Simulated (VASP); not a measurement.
# BaBr2 (R3m) in VASP: single point with PBE

Aim: the single point of BaBr2 with PBE.

All numbers are computed with VASP 6.6.1; they aren't measurements. Logs are shortened: lines on timing, memory, paths and dates and some standing lists are left out, and cuts for length are marked.

### Step 1. The cell of the first run

The structure is trigonal, space group R3m (No. 160). The conventional cell has a = 4.633 Å, b = 4.633 Å, c = 19.542 Å, α = 90.00°, β = 90.00°, γ = 120.00°. Within 4.3 Å of Ba (site symmetry 3m) lie 6 Br at 3.23 to 3.24 Å. Within 4.3 Å of Br (site symmetry 3m) lie 3 Ba at 3.23 Å and 4 Br at 3.65 to 3.92 Å. Within 4.3 Å of Br (site symmetry 3m) lie 3 Ba at 3.24 Å and 4 Br at 3.65 to 3.92 Å.

### Step 2. Single point, PBE

Contents of INCAR:

```
  ALGO = Normal
  EDIFF = 1E-6
  ENCUT = 500
  GGA = PE
  GGA_COMPAT = F
  ISIF = 2
  ISMEAR = 0
  LASPH = T
  LCHARG = F
  LREAL = F
  LWAVE = F
  NBANDS = 19
  NELM = 120
  PREC = Accurate
  SIGMA = 0.01
```

Contents of KPOINTS:

```
k-points
0
Gamma
  4 4 4
```

Contents of POSCAR:

```
BaBr2
1.0
    2.3164788329      1.3374196777      6.5140964441
   -2.3164788329      1.3374196777      6.5140964441
    0.0000000000     -2.6748393555      6.5140964441
Ba Br
1 2
Direct
    0.0003933183      0.0003933183      0.0003933183
    0.4264549893      0.4264549893      0.4264549893
    0.2398183591      0.2398183591      0.2398183591
```

Potentials or basis: VASP PAW PBE potentials, release 64 (Ba_sv, Br).

Started as:

```console
> cat potpaw_PBE.64/Ba_sv/POTCAR potpaw_PBE.64/Br/POTCAR > POTCAR
> mpirun -np 1 vasp_std > vasp.out
```

OUTCAR:

```text
EDIFF = 1E-6
   ENCUT = 500
   GGA = PE
   ISIF = 2
   ISMEAR = 0
   LASPH = T
   LREAL = F
   NELM = 120
   PREC = Accurate

 ion  position               nearest neighbor table
   1  0.000  0.000  0.000-   2 3.23   2 3.23   2 3.23   3 3.24   3 3.24   3 3.24
   2  0.426  0.426  0.426-   1 3.23   1 3.23   1 3.23
   3  0.240  0.240  0.240-   1 3.24   1 3.24   1 3.24

  LATTYP: Found a trigonal (rhomboedric) cell.
 ALAT       =     7.0418902335
 COS(alpha) =     0.7835746315

  Lattice vectors:

 A1 = (   2.3164788329,   1.3374196777,   6.5140964441)
 A2 = (  -2.3164788329,   1.3374196777,   6.5140964441)
 A3 = (   0.0000000000,  -2.6748393555,   6.5140964441)

Analysis of symmetry for initial positions (statically):
=====================================================================
 Subroutine PRICEL returns:
 Original cell was already a primitive cell.

 Routine SETGRP: Setting up the symmetry group for a
 trigonal (rhombohedral) supercell.

 Subroutine GETGRP returns: Found  6 space group operations
 (whereof  6 operations were pure point group operations)
 out of a pool of 12 trial point group operations.

The static configuration has the point symmetry C_3v.

Analysis of symmetry for dynamics (positions and initial velocities):
=====================================================================
 Subroutine PRICEL returns:
 Original cell was already a primitive cell.

 Routine SETGRP: Setting up the symmetry group for a
 trigonal (rhombohedral) supercell.

 Subroutine GETGRP returns: Found  6 space group operations
 (whereof  6 operations were pure point group operations)
 out of a pool of 12 trial point group operations.

The dynamic configuration has the point symmetry C_3v.

 Subroutine INISYM returns: Found  6 space group operations
 (whereof  6 operations are pure point group operations),
 and found     1 'primitive' translations

----------------------------------------------------------------------------------------

                                     Primitive cell

[... 72 lines left out ...]
   ISTART =      0    job   : 0-new  1-cont  2-samecut
   ICHARG =      2    charge: 1-file 2-atom 10-const
   ISPIN  =      1    spin polarized calculation?
   LNONCOLLINEAR =      F non collinear calculations
   LSORBIT =      F    spin-orbit coupling
   LASPH  =      T    aspherical Exc in radial PAW
   ENCUT  =  500.0 eV  36.75 Ry    6.06 a.u.  12.84 12.84 12.84*2*pi/ulx,y,z
   NELM   =    120;   NELMIN=  2; NELMDL= -5     # of ELM steps
   EDIFF  = 0.1E-05   stopping-criterion for ELM
   LREAL  =      F    real-space projection
   EDIFFG = 0.1E-04   stopping-criterion for IOM
   NSW    =      0    number of steps for IOM
   IBRION =     -1    ionic relax: 0-MD 1-quasi-New 2-CG
   NFREE  =      0    steps in history (QN), initial steepest desc. (CG)
   ISIF   =      2    stress and relaxation
   ISYM   =      2    0-nonsym 1-usesym 2-fastsym
   POTIM  = 0.5000    time-step for ionic-motion
   TEBEG  =    0.0;   TEEND  =   0.0 temperature during run
   PSTRESS=    0.0 pullay stress
   NELECT =      24.0000    total number of electrons
   NUPDOWN=      -1.0000    fix difference up-down
   EMIN   =  10.00;   EMAX   =-10.00  energy-range for DOS
   EFERMI =   0.00;   METHOD = LEGACY
   ISMEAR =     0;   SIGMA  =   0.01  broadening in eV -4-tet -1-fermi 0-gaus
   EFERMI_NEDOS =   21; number of points for ismear=-14 and -15
   IALGO  =     38    algorithm
   IMIX   =      4    mixing-type and parameters
     AMIX     =   0.40;   BMIX     =  1.00
     AMIX_MAG =   1.60;   BMIX_MAG =  1.00
  volume/ion in A,a.u.               =      40.36       272.38
  Fermi-wavevector in a.u.,A,eV,Ry     =   0.954505  1.803752 12.395986  0.911079
  Thomas-Fermi vector in A             =   2.083257
   LORBIT       =      0    0 simple, 1 ext, 2 COOP (PROOUT), +10 PAW based schemes
   GGA     = PE    functional components
   LHFCALC =     F    Hartree Fock is set to
   AEXX    =    0.0000 exact exchange contribution
   IVDW    =     0    specifies the selected vdW correction
   LEPSILON=     F    determine dielectric tensor
   LRPA    =     F    only Hartree local field effects (RPA)
 non-spin polarized calculation
 Gauss-broadening in eV      SIGMA  =   0.01
  energy-cutoff  :      500.00
  volume of cell :      121.09
 maximum number of plane-waves:      3114
 NGX is ok and might be reduce to    54
   NGX = 25   NGY = 25   NGZ = 25

 number of electron      24.0000000 magnetization

 Free energy of the ion-electron system (eV)
  ---------------------------------------------------
  ext. energy  EPLUGINS =         0.00000000
  ---------------------------------------------------
  free energy    TOTEN  =       -11.30552541 eV

  energy without entropy =      -11.30552541  energy(sigma->0) =      -11.30552541

 E-fermi :  -0.2724     XC(G=0):  -7.5485

 val. band max:       -0.3434393646   @ k =   0.0000   0.0000   0.0000
 cond. band min:       3.2783044297   @ k =   0.0000   0.0000   0.0000
 fundamental gap:      3.6217437943
 Fermi energy:        -0.2724384303

 k-point     1 :       0.0000    0.0000    0.0000
  band No.  band energies     occupation
      1     -26.7883      2.00000
      2     -13.6469      2.00000
      3     -13.6073      2.00000
      4     -11.9212      2.00000
      5     -11.9212      2.00000
      6     -11.4663      2.00000
[... 263 lines left out ...]
      6     -11.4939      2.00000
[... 11 lines left out ...]
     18       5.3738      0.00000
     19       5.7607      0.00000

------------------------ aborting loop because EDIFF is reached ----------------------------------------

  FORCE on cell =-STRESS in cart. coord.  units (eV):
  Direction    XX          YY          ZZ          XY          YZ          ZX
  --------------------------------------------------------------------------------------
  -------------------------------------------------------------------------------------
  Total        0.9633874      0.9633874      0.9121880      0.0000000     -0.0000000      0.0000000
  in kB       12.7470612     12.7470612     12.0696163      0.0000000     -0.0000000      0.0000000
  external PRESSURE =      12.5212462 kB  Pullay stress =       0.0000000 kB

 VOLUME and BASIS-vectors are now :
 -----------------------------------------------------------------------------
  energy-cutoff  :      500.00
  volume of cell :      121.09
      direct lattice vectors                 reciprocal lattice vectors
     2.316478833  1.337419678  6.514096444     0.215844839  0.124618076  0.051171077
    -2.316478833  1.337419678  6.514096444    -0.215844839  0.124618076  0.051171077
     0.000000000 -2.674839356  6.514096444     0.000000000 -0.249236151  0.051171077

 POSITION                                       TOTAL-FORCE (eV/Angst)
 -----------------------------------------------------------------------------------
      0.00000     -0.00000      0.00769         0.000000      0.000000     -0.008814
      0.00000     -0.00000      8.33391         0.000000     -0.000000      0.030469
      0.00000     -0.00000      4.68660         0.000000      0.000000     -0.021655
 -----------------------------------------------------------------------------------
    total drift:                               -0.000000      0.000000      0.000151

  FREE ENERGIE OF THE ION-ELECTRON SYSTEM (eV)
  ---------------------------------------------------
  free  energy   TOTEN  =       -11.3055254078 eV

  energy  without entropy=      -11.3055254078  energy(sigma->0) =      -11.30552541
```

OSZICAR:

```text
N       E                     dE             d eps       ncg     rms          rms(c)
DAV:   1     0.147879541685E+03    0.14788E+03   -0.98284E+03   494   0.102E+03
DAV:   2    -0.155809650772E+00   -0.14804E+03   -0.14452E+03   665   0.191E+02
DAV:   3    -0.113522671077E+02   -0.11196E+02   -0.11160E+02   619   0.571E+01
DAV:   4    -0.115646743948E+02   -0.21241E+00   -0.21221E+00   743   0.740E+00
DAV:   5    -0.115670504642E+02   -0.23761E-02   -0.23758E-02   629   0.653E-01    0.443E+00
DAV:   6    -0.112993909305E+02    0.26766E+00   -0.45051E-01   560   0.298E+00    0.265E+00
DAV:   7    -0.112849873562E+02    0.14404E-01   -0.29439E-01   600   0.266E+00    0.893E-01
DAV:   8    -0.113012840821E+02   -0.16297E-01   -0.25823E-02   515   0.104E+00    0.218E-01
DAV:   9    -0.113043512466E+02   -0.30672E-02   -0.24670E-03   572   0.320E-01    0.830E-02
DAV:  10    -0.113053208253E+02   -0.96958E-03   -0.72133E-04   506   0.153E-01    0.305E-02
DAV:  11    -0.113055130915E+02   -0.19227E-03   -0.20006E-04   542   0.739E-02    0.218E-02
DAV:  12    -0.113055211163E+02   -0.80248E-05   -0.82821E-06   655   0.169E-02    0.116E-02
DAV:  13    -0.113055250728E+02   -0.39565E-05   -0.11109E-05   533   0.166E-02    0.215E-03
DAV:  14    -0.113055254078E+02   -0.33494E-06   -0.60253E-07   522   0.448E-03
   1 F= -.11305525E+02 E0= -.11305525E+02  d E =-.112690E-25
```

stdout:

```text
POSCAR found type information on POSCAR BaBr
 POSCAR found :  2 types and       3 ions
 scaLAPACK will be used
 LDA part: xc-table for (Slater+PW92), standard interpolation
 POSCAR, INCAR and KPOINTS ok, starting setup
 FFT: planning ... GRIDC
 FFT: planning ... GRID_SOFT
 FFT: planning ... GRID
 WAVECAR not read
 entering main loop
```

Wall time 62 s (1 thread of Intel Xeon 8481C, shared host); peak memory 0.39 GiB.

What came out:

```
Free energy            : -11.3055 eV
Pressure               : 1.3 GPa
Largest force          : 0.030 eV/Å
Band gap on the k mesh : 3.62 eV
```

Forces in eV/Å, atoms in the order of the input:
```
Ba   0.000  0.000 -0.009
Br   0.000  0.000  0.030
Br   0.000  0.000 -0.022
```

Levels at points of the mesh, in eV from the valence-band top:
```tsv
k point	band 8	band 9	band 10	band 11	band 12	band 13	band 14	band 15	band 16	band 17
(0.00, 0.00, 0.00)	-1.18	-1.18	-1.17	-1.17	0.00	3.62	5.02	5.21	5.21	5.61
(0.50, 0.00, 0.00)	-1.86	-1.55	-1.19	-0.86	-0.37	3.81	5.57	6.05	6.52	6.73
(0.50, 0.50, 0.00)	-1.72	-1.26	-1.24	-1.19	-0.65	3.65	5.46	6.07	6.42	6.84
(0.50, 0.50, 0.50)	-1.36	-1.36	-1.08	-0.96	-0.96	4.49	4.62	5.05	5.05	5.72
```

Caveat: spin-orbit coupling is left out, which moves the levels of the heavy elements.
